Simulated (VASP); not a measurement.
A convergence study with VASP on Hf (hcp): one setting is varied, all else stays as given below, so the limit is that of these other settings.

```yaml
crystal:
  lattice:
    - [1.59500, -2.76262, 0.00000]
    - [1.59500, 2.76262, 0.00000]
    - [0.00000, 0.00000, 5.05000]
  atoms:
    - { symbol: Hf, position: [0.33333, 0.66667, 0.25000] }
    - { symbol: Hf, position: [0.66667, 0.33333, 0.75000] }
```

These are PBEsol GGA, VASP's PBE PAW potentials (set 64) (plane waves; VASP) values and carry that method's errors. The tightest run used: 550 eV cut-off, 19×19×10 Monkhorst-Pack mesh, first-order Methfessel-Paxton smearing of 0.10 eV, potentials Hf_pv.

Task: The settings run are 1×1×1 mesh; 2×2×1 mesh; 3×3×2 mesh; 4×4×2 mesh; 5×5×3 mesh; 6×6×3 mesh; 7×7×4 mesh; 8×8×4 mesh; 9×9×5 mesh; 10×10×5 mesh; 11×11×6 mesh; 12×12×6 mesh; 13×13×7 mesh; 14×14×7 mesh; 15×15×8 mesh; 16×16×9 mesh; 17×17×9 mesh; 18×18×10 mesh; 19×19×10 mesh. From which on does the energy per atom stay within 0.005 eV/atom of the tightest run?

Result: From 5×5×3 mesh on: it is off by 0.0008 there and by no more than 0.005 in any finer run, while 4×4×2 mesh is off by 0.0494.
| setting | E (eV/atom) | pressure (GPa) | irreducible k-points | difference judged (eV/atom) |
|---|---|---|---|---|
| 1×1×1 mesh | -9.8833 | 43.38 | 1 | 0.6118 |
| 2×2×1 mesh | -10.5021 | -3.89 | 2 | 0.0070 |
| 3×3×2 mesh | -10.4898 | -3.45 | 3 | 0.0053 |
| 4×4×2 mesh | -10.5445 | -3.55 | 6 | 0.0494 |
| 5×5×3 mesh | -10.4943 | -4.12 | 10 | 0.0008 |
| 6×6×3 mesh | -10.4943 | -3.33 | 24 | 0.0008 |
| 7×7×4 mesh | -10.4913 | -2.90 | 16 | 0.0038 |
| 8×8×4 mesh | -10.4929 | -3.60 | 40 | 0.0022 |
| 9×9×5 mesh | -10.4977 | -3.66 | 36 | 0.0027 |
| 10×10×5 mesh | -10.4946 | -3.53 | 90 | 0.0005 |
| 11×11×6 mesh | -10.4943 | -3.69 | 48 | 0.0007 |
| 12×12×6 mesh | -10.4945 | -3.62 | 126 | 0.0006 |
| 13×13×7 mesh | -10.4947 | -3.50 | 84 | 0.0004 |
| 14×14×7 mesh | -10.4947 | -3.55 | 224 | 0.0004 |
| 15×15×8 mesh | -10.4951 | -3.67 | 108 | 0.0000 |
| 16×16×9 mesh | -10.4955 | -3.57 | 360 | 0.0004 |
| 17×17×9 mesh | -10.4959 | -3.57 | 165 | 0.0008 |
| 18×18×10 mesh | -10.4953 | -3.59 | 450 | 0.0002 |
| 19×19×10 mesh | -10.4951 | -3.53 | 200 | 0.0000 |

Left out are rungs that failed or repeat a setting and relaxations that didn't move; long series are thinned to 24 rows.

The compound is Hf in the hcp structure. The cell was not relaxed at this level.
